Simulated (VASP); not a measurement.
These are revPBE GGA, VASP's PBE PAW potentials (set 64) (plane waves; VASP) values and carry that method's errors.

Input for VASP

### INCAR
```
ALGO=Normal
LMAXMIX=6
SIGMA=0.1   ! width (eV)
GGA=RE
ISIF=2
LREAL=F   ! projection in real space or not
PREC=Accurate
LCHARG=F
EDIFF=1E-7
SYSTEM=Cu3Au
NELM=100
LASPH=T   ! aspherical one-centre terms
LWAVE=F
ISMEAR=1
ENCUT=520
```

### KPOINTS
```
Automatic mesh
0
Gamma
8 8 8
0 0 0
```

POSCAR:
```
Cu3Au
1
    3.8503213335     0.0000000000     0.0000000000
    0.0000000000     3.8503213335     0.0000000000
    0.0000000000     0.0000000000     3.8503213335
Cu Au
3 1
Direct
  0.0000000000   0.5000000000   0.5000000000
  0.5000000000   0.0000000000   0.5000000000
  0.5000000000   0.5000000000   0.0000000000
  0.0000000000   0.0000000000   0.0000000000
```

POTCAR, in this order: Cu Au (PBE.64 set). Program: vasp_std.

Output of the run:

### OSZICAR
```
       N       E                     dE             d eps       ncg     rms          rms(c)
DAV:   1     0.357478937267E+03    0.35748E+03   -0.20778E+04  1844   0.267E+03
DAV:   2     0.195630300289E+02   -0.33792E+03   -0.32876E+03  1830   0.438E+02
DAV:   3    -0.141223845094E+02   -0.33685E+02   -0.32256E+02  2354   0.176E+02
DAV:   4    -0.152222136990E+02   -0.10998E+01   -0.10868E+01  2508   0.345E+01
DAV:   5    -0.152438288315E+02   -0.21615E-01   -0.21368E-01  2638   0.339E+00    0.138E+01
DAV:   6    -0.141386340634E+02    0.11052E+01   -0.25558E+01  2120   0.113E+02    0.749E+00
DAV:   7    -0.129714933245E+02    0.11671E+01   -0.66516E+00  2228   0.848E+01    0.415E+00
DAV:   8    -0.129865116573E+02   -0.15018E-01   -0.48864E-01  2248   0.698E+00    0.298E+00
DAV:   9    -0.130067573656E+02   -0.20246E-01   -0.39356E-01  2814   0.152E+01    0.229E+00
DAV:  10    -0.129617025026E+02    0.45055E-01   -0.21575E-01  2968   0.130E+01    0.179E-01
DAV:  11    -0.129630881263E+02   -0.13856E-02   -0.20532E-02  2616   0.168E+00    0.253E-01
DAV:  12    -0.129629065216E+02    0.18160E-03   -0.40512E-04  2782   0.261E-01    0.106E-01
DAV:  13    -0.129628442544E+02    0.62267E-04   -0.25690E-04  2664   0.164E-01    0.253E-02
DAV:  14    -0.129628437213E+02    0.53309E-06   -0.21492E-05  2288   0.472E-02    0.155E-02
DAV:  15    -0.129628437077E+02    0.13648E-07   -0.10808E-06  2582   0.164E-02    0.571E-03
DAV:  16    -0.129628436399E+02    0.67806E-07   -0.16112E-07  1280   0.708E-03
   1 F= -.12962844E+02 E0= -.12962977E+02  d E =0.401355E-03
```

### OUTCAR
```
------------------------ aborting loop because EDIFF is reached ----------------------------------------
  FORCE on cell =-STRESS in cart. coord.  units (eV):
  Direction    XX          YY          ZZ          XY          YZ          ZX
  --------------------------------------------------------------------------------------
  Total       -1.1462566     -1.1462566     -1.1462566     -0.0000000      0.0000000     -0.0000000
  in kB      -32.1737364    -32.1737364    -32.1737364     -0.0000000      0.0000000     -0.0000000
  external PRESSURE =     -32.1737364 kB  Pullay stress =       0.0000000 kB
  volume of cell :       57.08
      direct lattice vectors                 reciprocal lattice vectors
     3.850321334  0.000000000  0.000000000     0.259718583  0.000000000  0.000000000
     0.000000000  3.850321334  0.000000000     0.000000000  0.259718583  0.000000000
     0.000000000  0.000000000  3.850321334     0.000000000  0.000000000  0.259718583
  FREE ENERGIE OF THE ION-ELECTRON SYSTEM (eV)
  ---------------------------------------------------
  free  energy   TOTEN  =       -12.9628436399 eV

  energy  without entropy=      -12.9632449952  energy(sigma->0) =      -12.96297743
```
(Selected blocks of OUTCAR.)

The compound is Cu3Au in the L1_2 structure. This cell is one point of a volume scan, at 1.03 of the reference volume.
